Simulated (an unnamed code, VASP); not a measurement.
# Cross-check of SiTe2 between VASP and the unnamed code, part 2 of 2

One calculation is typed for both programs; each brings its own data sets. How far apart do they land? The cell is generated by rule, not measured, and may not be a known phase. The cell is taken from a series of runs on this material, whose earlier steps may have relaxed, scaled, displaced or heated it; both programs get it as it stands.

VASP 6.6.1 and the unnamed code.

So far: Starting point; VASP: zone-centre phonons, PBEsol.

The structure was built from a prototype and need not be the compound's stable phase.

### 3. The unnamed code: zone-centre phonons, PBEsol

Level of this step: the unnamed code beside VASP: Kohn-Sham DFT, plane waves, PBEsol (unnamed code).

The unnamed code runs on its default PAW (the set named soft_2) files.

The same cell, functional, mesh and smearing now go to the unnamed code, which takes its cutoff from its data sets.

input.yaml

```yaml
crystal:
  lattice:
    - [0.0, 3.417725295, 3.417725295]
    - [3.417725295, 0.0, 3.417725295]
    - [3.417725295, 3.417725295, 0.0]
  atoms:
    - { symbol: Si, position: [0.0, 0.0, 0.0] }
    - { symbol: Te, position: [0.25, 0.25, 0.25] }
    - { symbol: Te, position: [0.75, 0.75, 0.75] }
kpoints:
  mp_grid: { grid: [12, 12, 12] }
hamiltonian:
  xc: pbesol
scf:
  occupations: { method: methfessel_paxton, width: 0.15 }
output:
  eigenvalues: true
phonons:
  method: dfpt
```

Launch:

```console
dft run input.yaml --threads 4 --pin off --max-ram 7168MiB --backend cpu --events-out ev --progress --plain --runs-dir out
```

Numbers of over 12 decimals in the logs are rounded to 6 here.

The log of the run:

```text
zone centre: on kpoints.mp_grid the ground state, and the responses unless they are solved on pairs of k-points, stand on 163 of the mesh's 1728 k-points, reduced under 8 symmetry operations, with k and −k counted as one. Each operation leaves every solved displacement unchanged or reverses it
Engine: dft, aarch64-unknown-linux-gnu
Pseudopotentials: kind: paw
Pseudopotential: Si, paw, valence charge 4, recommended cutoff 420 eV (normal), Si.paw
Pseudopotential: Te, paw, valence charge 16, recommended cutoff 420 eV (normal), Te.paw
Functional definition: PBEsol
  exchange = pbesol_x
  correlation = pbesol_c
Crystal: 3 atoms, lattice volume = 79.844 Å³
Basis set: ecut = 420 eV, 1471 PW (Γ), exchange–correlation on 72×72×72 points (8 copies of the dense FFT grid, shifted against one another)
Bands: 22, of which v1, the nominal top of the filled ones, is band 18 counted from 1 (17 counted from 0)
Symmetry: 48 space group operations
k-points: 163 of 1728 (irreducible under 8 space group operations, time reversal used)
Non-local potential: Si, projectors of the file, l = 0: 2, l = 1: 2, l = 2: 2
Non-local potential: Te, projectors of the file, l = 0: 2, l = 1: 2, l = 2: 2, l = 3: 2
PAW form: soft (Blöchl's): semilocal exchange-correlation on the pseudo side does not see the compensation charge
PAW frozen core: Si, regenerated for the run's functional, and the local potential with it (the file was generated under x = pbe(κ = 0.804, μ = 0.219515), c = pbe(β = 0.066725))
PAW frozen core: Te, regenerated for the run's functional, and the local potential with it (the file was generated under x = pbe(κ = 0.804, μ = 0.219515), c = pbe(β = 0.066725))
PAW one-centre angular grid: Si, 110 points (default); XC on 64 Gauss nodes
PAW one-centre angular grid: Te, 590 points (default); XC on 64 Gauss nodes
Initial density: superposition of atomic densities (neutral atoms: chi_scale 0, normalization atom), corrected by the library's trained network
Initial wavefunctions: pseudopotential atomic-orbital guess
Functional: x = pbesol(κ = 0.804, μ = 0.123457), c = pbesol(β = 0.046)
SCF iter   1: F=—  HF=-14423.349050 eV  |F-HF|=—  |Δ(HF+E_count)|=         —  Δρ=2.51e-3  dr2=1.00e-2  ethr=1.77e-3  ⟨swp⟩=6.3  Hψ=16954  notcnv=0
preconditioner: auto → LDOS  [metal: Δε(μ)=0.018 eV  Ē_g=7.821 eV  σ=0.150 eV  W_gap=0.10  n_scr=14 (ndim 8)  ℏωp=16.6 eV  f_vac=0.027  D(μ)=2.50/eV (n_scr^D=14)  β→1.0]
SCF iter   2: F=—  HF=-14423.345882 eV  |F-HF|=—  |Δ(HF+E_count)|=   3.17e-3  S|Δr|=    0.00e0  Δρ=4.29e-4  dr2=8.47e-5  ethr=2.78e-5  ⟨swp⟩=2.0  Hψ=6171  notcnv=0
SCF iter   3: F=—  HF=-14423.345945 eV  |F-HF|=—  |Δ(HF+E_count)|=   6.36e-5  S|Δr|=    0.00e0  Δρ=7.93e-5  dr2=8.23e-6  ethr=2.35e-7  ⟨swp⟩=2.8  Hψ=6646  notcnv=0
SCF iter   4: F=—  HF=-14423.345942 eV  |F-HF|=—  |Δ(HF+E_count)|=   2.89e-6  S|Δr|=    0.00e0  Δρ=3.24e-5  dr2=6.75e-7  ethr=2.29e-8  ⟨swp⟩=2.0  Hψ=6512  notcnv=0
SCF iter   5: F=—  HF=-14423.345941 eV  |F-HF|=—  |Δ(HF+E_count)|=   9.84e-7  S|Δr|=    0.00e0  Δρ=6.82e-6  dr2=8.14e-8  ethr=1.88e-9  ⟨swp⟩=2.0  Hψ=6511  notcnv=0
SCF iter   6: F=—  HF=-14423.345941 eV  |F-HF|=—  |Δ(HF+E_count)|=   1.40e-8  S|Δr|=    0.00e0  Δρ=1.76e-6  dr2=4.06e-9  ethr=2.26e-10  ⟨swp⟩=2.0  Hψ=4482  notcnv=0
SCF iter   7: F=—  HF=-14423.345941 eV  |F-HF|=—  |Δ(HF+E_count)|=   1.36e-9  S|Δr|=    0.00e0  Δρ=1.82e-7  dr2=2.79e-11  ethr=1.13e-11  ⟨swp⟩=2.0  Hψ=6534  notcnv=0
SCF iter   8: F=-14423.345941 eV  HF=-14423.345941 eV  |F-HF|=7.28e-12  |Δ(HF+E_count)|=  3.64e-12  S|Δr|=    0.00e0  Δρ=1.52e-8  dr2=1.82e-13  ethr=1.00e-12  ⟨swp⟩=6.9  Hψ=18619  notcnv=0
SCF 1 converged in 8 iterations: F = -14423.345941 eV  dr2 = 1.82e-13
  greatest PAW one-centre occupation: 0.998 electrons in one spin orbital (limit 2), on the Te atom at site 2 (counted from 0), in its partial waves of l = 2
DFPT response loops at Γ: preconditioner auto → Kerker (q_TF=auto, 2.389 Å⁻¹) (partly filled bands, converged f_vac=0.026); β = 1.00, the filter's whole step (`scf.mixing.beta` (0.50) is not read by the response loops under this deck's `scf.mixing.preconditioner`; to damp them name `kerker` or `kerker_dos`, under which they read `scf.mixing.beta`, and type it under 1.00, their step now; both keys bind the ground state too); Broyden in place of MSR1
SCF converged after 8 iterations
Stability not checked: this state was not tested for a lower state beside it, because cold or Methfessel-Paxton smearing, or corrected tetrahedra, fill the levels in a way that the test cannot read (fill_not_monotonic; see scf.lower_state_search)
Free energy (F): -14423.345941 eV
Harris-Foulkes:  -14423.345941 eV  (|F-HF|=7.28e-12)
Internal energy: -14423.343183 eV  (E = F + TS)
E sigma→0 (E₀):  -14423.345252 eV
Entropy (-TS):   -0.002759 eV (-0.920 meV/atom)
Fermi energy:    9.450240 eV
--- Per-component energies (eV) ---
  E_band       = -490.167581
  E_kinetic    = 400.125350
  E_local      = -2540.305456  (includes V_loc(G=0)·N_el)
  E_nonlocal   = -589.861561
  E_hartree    = 1628.129879
  E_xc         = -301.748745
  E_vxc        = -255.386494  (∫ρ·V_xc dr)
  E_paw        = -9666.687931  (= ΣΔE_a)
  E_vpaw       = -760.998823  (= ΣTr[D̂ρ^β])
  E_aug_tail   = -0.000377  (compensation charges beyond the density's cutoff)
  E_ewald      = -3353.775532
  E_core_change = 0.781191  (= ΣΔE_core)
  E_smearing   = -0.002759  (= −TS)
  E_closure    = 0.000000  (closes the sum)
  Σ components = -14423.345941   (vs F -14423.345941, Δ=0.00e0)
--- Band table (eV; the first three rows and the last of 163) ---
  k-point 0: bands = [... 14 lower, 5.9681, 5.9681, 7.4647, 7.4647, 7.4647, 10.9338, 10.9338, 10.9338]
  k-point 1: bands = [... 14 lower, 5.9299, 5.9299, 7.4713, 7.4713, 8.0424, 10.8809, 10.8809, 10.8946]
  k-point 2: bands = [... 14 lower, 5.8441, 6.0665, 7.4412, 7.4412, 9.0251, 10.8846, 10.8846, 10.9617]
  k-point 162: bands = [... 14 lower, 6.3902, 6.3902, 8.3483, 10.5448, 10.9395, 11.0295, 13.0142, 13.0142]
--- Phonons (Γ-DFPT): 2 representative perturbations + reference, on 163 of 1728 k-points (Σ response iterations 7) ---
  k mesh reduced under 8 symmetry operations, with k and −k counted as one. Each operation leaves every solved displacement unchanged or reverses it
  ASR residual: 2.977e-5 → 0.000e0 eV/Å²; symmetrization residual: 2.469e-6 eV/Å²
  ASR residual per site (eV/Å²): 6.85e-6 2.98e-5 2.98e-5
  Γ frequencies (cm⁻¹): 0.00 0.00 0.00 83.42 83.42 83.42 111.10 111.10 111.10
  non-analytic LO–TO correction: not included (Born effective charges unavailable; polar crystals: no LO–TO splitting at Γ)
```

It took 24 s on 4 threads of Arm Neoverse V2, shared host.

Reading the cycles: dr2 is the Hartree energy of the density residual (eV), the measure of convergence; HF is the Harris–Foulkes estimate of the energy, which meets the free energy F at convergence.

### 4. Side by side

Known differences besides the potentials themselves: the data sets hold 36 valence electrons in the unnamed code (on its default PAW (the set named soft_2) files) and 16 in VASP; the cutoff is 420 eV in the unnamed code and 500 eV in VASP; the unnamed code makes its cores anew for this functional, VASP keeps those of its PBE data sets. Total energies have different zeros and are not compared.

Both answers:

| quantity | unnamed code | VASP | difference |
| --- | --- | --- | --- |
| optical mode 1 to 3 (cm⁻¹) | 83.4 | 83.7 | -0.34 % |
| optical mode 4 to 6 (cm⁻¹) | 111.1 | 112.9 | -1.58 % |

Modes are paired by rising frequency, not by their patterns, so a pair may set unlike modes beside each other; they are those without the splitting of longitudinal modes.

### 5. Summary of results

| Property | Result |
| --- | --- |
| r.m.s. difference of the optical zone-centre modes, each program's sorted by frequency (zone-centre phonons, PBEsol) | 1.3 cm⁻¹ |
| difference in optical mode 4 to 6 (zone-centre phonons, PBEsol) | -1.6 % |

**Reading.** The r.m.s. difference of the optical zone-centre modes, each program's sorted by frequency is 1.3 cm⁻¹ (zone-centre phonons, PBEsol). The data sets hold unlike numbers of valence electrons (36 in the unnamed code and 16 in VASP), so part of the differences may come from the potentials. Among the rows given in per cent, the largest difference of the zone-centre phonons, PBEsol pair is in optical mode 4 to 6, -1.6 %. How closely two codes agree says nothing of how well the functional describes the real material.

[Lines on the potential files, build, host, timing and source positions are cut from VASP's logs without a mark.]

[Logs are printed without paths, hosts, clocks, repeated set-up lines and the standing remarks that a program may print on its own settings, such as how far it seeks lower states.]

[Hosts, paths, dates, database ids (printed as entryN), source tags and the programs' standing remarks are cut or masked in the printed files.]

[VASP runs that did not converge can be left out without a line of their own.]
